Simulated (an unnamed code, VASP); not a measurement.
**Cross-check of Ga2AsP between VASP and the unnamed code**

Wanted: the spread between two codes on one cell, functional and k mesh. Of the first pair: The structure shown is the start of the unnamed-code relaxation below; VASP solves that cell, so the two are compared at the walk's first step.

Calculated with the unnamed code; plane waves, with VASP 6.6.1 beside it; PBE.

## 1. Set-up

The cell holds 16 atoms: 8 Ga, 4 As and 4 P. Cell: a = 3.854 Å, b = 3.854 Å, c = 22.655 Å, α = 90.0°, β = 90.0°, γ = 90.0°. It derives from GaAs and GaP. As first built, before any earlier steps moved the atoms or strained the cell (in the runner's words): kind superlattice; a GaAs; b GaP; planes_each 8; in_plane_lattice_ang 5.4505. The structure's axis is c.

## 2. The unnamed code: relaxation, PBE

The unnamed code runs on its default PAW (the set named soft_2) files.

The two programs are compared at the cell with which this relaxation starts, whose forces are those of its first step.

Contents of input.yaml:

```yaml
crystal:
  lattice:
    - [3.8540855109, 0.0, 0.0]
    - [0.0, 3.8540855109, 0.0]
    - [0.0, 0.0, 22.65544]
  atoms:
    - { symbol: Ga, position: [0.0, 0.0, 0.0] }
    - { symbol: As, position: [0.5, 0.0, 0.0648544014] }
    - { symbol: Ga, position: [0.5, 0.5, 0.1297088028] }
    - { symbol: As, position: [0.0, 0.5, 0.1945632042] }
    - { symbol: Ga, position: [0.0, 0.0, 0.2594176057] }
    - { symbol: As, position: [0.5, 0.0, 0.3242720071] }
    - { symbol: Ga, position: [0.5, 0.5, 0.3891264085] }
    - { symbol: As, position: [0.0, 0.5, 0.4539808099] }
    - { symbol: Ga, position: [0.0, 0.0, 0.5188352113] }
    - { symbol: P, position: [0.5, 0.0, 0.5789808099] }
    - { symbol: Ga, position: [0.5, 0.5, 0.6391264085] }
    - { symbol: P, position: [0.0, 0.5, 0.6992720071] }
    - { symbol: Ga, position: [0.0, 0.0, 0.7594176057] }
    - { symbol: P, position: [0.5, 0.0, 0.8195632042] }
    - { symbol: Ga, position: [0.5, 0.5, 0.8797088028] }
    - { symbol: P, position: [0.0, 0.5, 0.9398544014] }
kpoints:
  mp_grid: { grid: [6, 6, 1] }
scf:
  occupations: { method: fermi_dirac, width: 0.02 }
  n_extra_bands: 16
hamiltonian:
  xc: pbe
  pseudopotentials: { kind: paw }
output:
  forces: true
relax:
  f_tol: 0.03
  max_steps: 40
  cell: { fix: [a, b, angles] }
```

Launch:

```console
> dft run input.yaml --threads 4 --pin off --max-ram 12288MiB --backend cpu --events-out ev --progress --plain --runs-dir out
```

Numbers of over 12 decimals in the logs are rounded to 6 here.

The log of the run:

```text
scf.n_extra_bands = 16 over 92 filled bands (N_el = 184.0): the run solves 108 bands
Engine: dft, aarch64-unknown-linux-gnu
Pseudopotentials: kind: paw
Pseudopotential: Ga, paw, valence charge 13, recommended cutoff 420 eV (normal), Ga.paw
Pseudopotential: As, paw, valence charge 15, recommended cutoff 420 eV (normal), As.paw
Pseudopotential: P, paw, valence charge 5, recommended cutoff 420 eV (normal), P.paw
Functional definition: PBE
  parameter kappa = 0.804
  parameter beta = 0.066725
  exchange = pbe_x(kappa = kappa, mu = beta*pi^2/3)
  correlation = pbe_c(beta = beta)
Crystal: 16 atoms, lattice volume = 336.523 Å³
Basis set: ecut = 420 eV, 6643 PW (Γ), exchange–correlation on 54×54×320 points (8 copies of the dense FFT grid, shifted against one another)
Bands: 108, of which v1, the nominal top of the filled ones, is band 92 counted from 1 (91 counted from 0)
Symmetry: 8 space group operations
Space group: P-4m2 (ITA 115), of the structure as read, at distance tolerance 7.0e-5 Å
k-points: 10 of 36
Non-local potential: Ga, projectors of the file, l = 0: 2, l = 1: 2, l = 2: 3, l = 3: 1
Non-local potential: As, projectors of the file, l = 0: 2, l = 1: 2, l = 2: 3, l = 3: 1
Non-local potential: P, projectors of the file, l = 0: 2, l = 1: 2, l = 2: 2
PAW form: soft (Blöchl's): semilocal exchange-correlation on the pseudo side does not see the compensation charge
PAW one-centre angular grid: Ga, 590 points (default); XC on 64 Gauss nodes
PAW one-centre angular grid: As, 590 points (default); XC on 64 Gauss nodes
PAW one-centre angular grid: P, 110 points (default); XC on 64 Gauss nodes
Initial density: superposition of atomic densities (neutral atoms: chi_scale 0, normalization atom), corrected by the library's trained network
Initial wavefunctions: pseudopotential atomic-orbital guess
Functional: x = pbe(κ = 0.804, μ = 0.219515), c = pbe(β = 0.066725)
SCF iter   1: F=—  HF=-52717.184547 eV  |F-HF|=—  |Δ(HF+E_count)|=         —  Δρ=1.44e-3  dr2=2.40e-2  ethr=1.77e-3  ⟨swp⟩=7.2  Hψ=4133  notcnv=0  defer=4
preconditioner: auto → Resta (q_TF=auto, 2.467 Å⁻¹)  ε∞=4.0  [insulator: Δε(μ)=1.083 eV  Ē_g=13.935 eV  σ=0.020 eV  W_gap=1.00  n_scr=96 (ndim 8)  ℏωp=24.3 eV  f_vac=0.037  D(μ)=0.00/eV (n_scr^D=0)  ε∞_Penn≈4.0]
SCF iter   2: F=—  HF=-52717.168627 eV  |F-HF|=—  |Δ(HF+E_count)|=   1.59e-2  Δρ=1.04e-3  dr2=6.28e-3  ethr=1.30e-5  ⟨swp⟩=2.3  Hψ=2050  notcnv=0  defer=90
SCF iter   3: F=—  HF=-52717.167631 eV  |F-HF|=—  |Δ(HF+E_count)|=   9.96e-4  Δρ=5.05e-4  dr2=1.32e-3  ethr=3.41e-6  ⟨swp⟩=2.0  Hψ=1778  notcnv=0  defer=90
SCF iter   4: F=—  HF=-52717.167830 eV  |F-HF|=—  |Δ(HF+E_count)|=   2.00e-4  Δρ=1.53e-4  dr2=1.77e-4  ethr=7.19e-7  ⟨swp⟩=2.0  Hψ=1310  notcnv=0  defer=90
SCF iter   5: F=—  HF=-52717.167907 eV  |F-HF|=—  |Δ(HF+E_count)|=   7.70e-5  Δρ=6.41e-5  dr2=1.46e-5  ethr=9.60e-8  ⟨swp⟩=2.8  Hψ=1891  notcnv=0  defer=90
SCF iter   6: F=—  HF=-52717.167746 eV  |F-HF|=—  |Δ(HF+E_count)|=   1.61e-4  Δρ=3.13e-5  dr2=4.81e-6  ethr=7.92e-9  ⟨swp⟩=2.2  Hψ=1935  notcnv=0  defer=90
SCF iter   7: F=—  HF=-52717.167746 eV  |F-HF|=—  |Δ(HF+E_count)|=   4.22e-7  Δρ=8.04e-6  dr2=1.78e-7  ethr=2.61e-9  ⟨swp⟩=2.2  Hψ=1912  notcnv=0  defer=90
SCF iter   8: F=-52717.167746 eV  HF=-52717.167746 eV  |F-HF|=5.45e-8  |Δ(HF+E_count)|=   2.85e-8  Δρ=3.10e-6  dr2=2.46e-8  ethr=5.43e-11  ⟨swp⟩=4.9  Hψ=3913  notcnv=0
SCF 1 converged in 8 iterations: F = -52717.167746 eV  dr2 = 2.46e-8
  greatest PAW one-centre occupation: 0.999 electrons in one spin orbital (limit 2), on the As atom at site 5 (counted from 0), in its partial waves of l = 2
relax step   1: F+E_penalty+E_count = -52717.16774614 eV  Δ(F+E_penalty+E_count) = +0.000e0 eV  max|allowed force component| = 1.885e-2 eV/Å  Δτ_max = 0.0000 Å  P = +4.308 GPa  Ω = 336.523 Å³  fix = [a, b, alpha, beta, gamma]  reactions: a +5.272, b +5.272 GPa  (8 SCF iters, dr2 threshold 1.00e-7 eV, accepted)
[...]
relax step   2: F+E_penalty+E_count = -52717.20955453 eV  Δ(F+E_penalty+E_count) = -4.181e-2 eV  max|allowed force component| = 2.416e-2 eV/Å  Δτ_max = 0.0022 Å  P = +2.861 GPa  Ω = 342.216 Å³  energy of the carried Pulay correction = -1.375e-3 eV  fix = [a, b, alpha, beta, gamma]  reactions: a +4.257, b +4.257 GPa  (6 SCF iters, dr2 threshold 1.60e-6 eV, accepted)
[...]
relax step   3: F+E_penalty+E_count = -52717.20970897 eV  Δ(F+E_penalty+E_count) = -1.544e-4 eV  max|allowed force component| = 1.272e-3 eV/Å  Δτ_max = 0.0064 Å  P = +2.818 GPa  Ω = 342.391 Å³  energy of the carried Pulay correction = -1.417e-3 eV  fix = [a, b, alpha, beta, gamma]  reactions: a +4.227, b +4.227 GPa  (7 SCF iters, dr2 threshold 1.18e-8 eV, accepted)
[...]
relax step   4: F+E_penalty+E_count = -52717.21114360 eV  Δ(F+E_penalty+E_count) = -1.435e-3 eV  max|allowed force component| = 1.296e-3 eV/Å  Δτ_max = 0.0000 Å  P = +2.820 GPa  Ω = 342.391 Å³  fix = [a, b, alpha, beta, gamma]  reactions: a +4.227, b +4.227 GPa  stress off target by 5.12e-3 GPa on what of the cell is left free  SCF on the basis re-selected at this cell (its energy is not comparable with the rows above)  (8 SCF iters)
basis re-selected at this cell: Δ(F+E_penalty+E_count) = -1.435e-3 eV, ΔP = +0.001 GPa vs the last step (what re-selecting the basis moved, of the pressure what is left beyond the Pulay correction that the steps carried, after the strain that the cell walked since its last selection, with what the two solves' SCF thresholds leave and, on support functions, any second-order correction that the steps lacked; it is no m [...]
SCF converged after 8 iterations
Free energy (F): -52717.211144 eV
Harris-Foulkes:  -52717.211144 eV  (|F-HF|=4.37e-11)
Internal energy: -52717.211144 eV  (E = F + TS)
E sigma→0 (E₀):  -52717.211144 eV
Fermi energy:    8.339481 eV
--- Per-component energies (eV) ---
  E_band       = -1488.411860
  E_kinetic    = 1622.836438
  E_local      = -31256.084751  (includes V_loc(G=0)·N_el)
  E_nonlocal   = 852.213830
  E_hartree    = 15356.598779
  E_xc         = -1116.795343
  E_vxc        = -1025.863081  (∫ρ·V_xc dr)
  E_paw        = -25530.876388  (= ΣΔE_a)
  E_vpaw       = -2394.711070  (= ΣTr[D̂ρ^β])
  E_aug_tail   = -0.000913  (compensation charges beyond the density's cutoff)
  E_ewald      = -12645.102796
  E_smearing   = -0.000000  (= −TS)
  E_closure    = -0.000000  (closes the sum)
  Σ components = -52717.211144   (vs F -52717.211144, Δ=0.00e0)
--- Forces (eV/Å), atoms counted from 1 ---
  atom   1  Ga     0.00000000    -0.00000000    -0.00018347
  atom   2  As    -0.00000000     0.00000000    -0.00129575
  atom   3  Ga     0.00000000    -0.00000000     0.00046194
  atom   4  As    -0.00000000     0.00000000     0.00028193
  atom   5  Ga     0.00000000    -0.00000000     0.00000000
  atom   6  As    -0.00000000     0.00000000    -0.00028193
  atom   7  Ga     0.00000000    -0.00000000    -0.00046194
  atom   8  As    -0.00000000     0.00000000     0.00129575
  atom   9  Ga     0.00000000    -0.00000000     0.00018347
  atom  10  P     -0.00000000     0.00000000     0.00114969
  atom  11  Ga     0.00000000    -0.00000000    -0.00000678
  atom  12  P     -0.00000000     0.00000000    -0.00037961
  atom  13  Ga     0.00000000    -0.00000000     0.00000000
  atom  14  P     -0.00000000     0.00000000     0.00037961
  atom  15  Ga     0.00000000    -0.00000000     0.00000678
  atom  16  P     -0.00000000     0.00000000    -0.00114969
  max |Σ_I F_I| component: 1.11e-16 eV/Å
--- Stress (GPa, compression-positive) ---
        4.227049       0.000000      -0.000000
        0.000000       4.227049       0.000000
       -0.000000       0.000000       0.005118
  P = ⅓ Tr σ = 2.8197 GPa (28.197 kbar)
--- Relaxed structure (3 steps of the walk, 3 accepted, 1 SCFs on fresh bases) ---
  F+E_penalty+E_count = -52717.21114360 eV   max|allowed force component| = 1.296e-3 eV/Å   (the final SCF, on the basis selected at the relaxed cell)
  cell:  # Å, volume = 342.3914 Å³
    - [3.8540855109, 0.0, 0]
    - [0.0, 3.8540855109, 0.0]
    - [0, 0.0, 23.050492]
  atoms:
    - { symbol: Ga, position: [0, 0.0, 0.000184779] }
    - { symbol: As, position: [0.5, 0.0, 0.065030] }
    - { symbol: Ga, position: [0.5, 0.5, 0.129758] }
    - { symbol: As, position: [0, 0.5, 0.194585] }
    - { symbol: Ga, position: [0, 0.0, 0.259418] }
    - { symbol: As, position: [0.5, 0.0, 0.324250] }
    - { symbol: Ga, position: [0.5, 0.5, 0.389077] }
    - { symbol: As, position: [0, 0.5, 0.453805] }
    - { symbol: Ga, position: [0, 0.0, 0.518650] }
    - { symbol: P, position: [0.5, 0.0, 0.578802] }
    - { symbol: Ga, position: [0.5, 0.5, 0.639065] }
    - { symbol: P, position: [0, 0.5, 0.699243] }
    - { symbol: Ga, position: [0, 0.0, 0.759418] }
    - { symbol: P, position: [0.5, 0.0, 0.819592] }
    - { symbol: Ga, position: [0.5, 0.5, 0.879770] }
    - { symbol: P, position: [0, 0.5, 0.940033] }
```

The job ended after 39 s (4 threads of Arm Neoverse V1, shared host; peak memory 1.1 GiB).

[end of part 1 of 2]

[Lines on the potential files, build, host, timing and source positions are cut from VASP's logs without a mark.]

[Logs are printed without paths, hosts, clocks, repeated set-up lines and the standing remarks that a program may print on its own settings, such as how far it seeks lower states.]

[Hosts, paths, dates, database ids (printed as entryN), source tags and the programs' standing remarks are cut or masked in the printed files.]

[VASP runs that did not converge can be left out without a line of their own.]
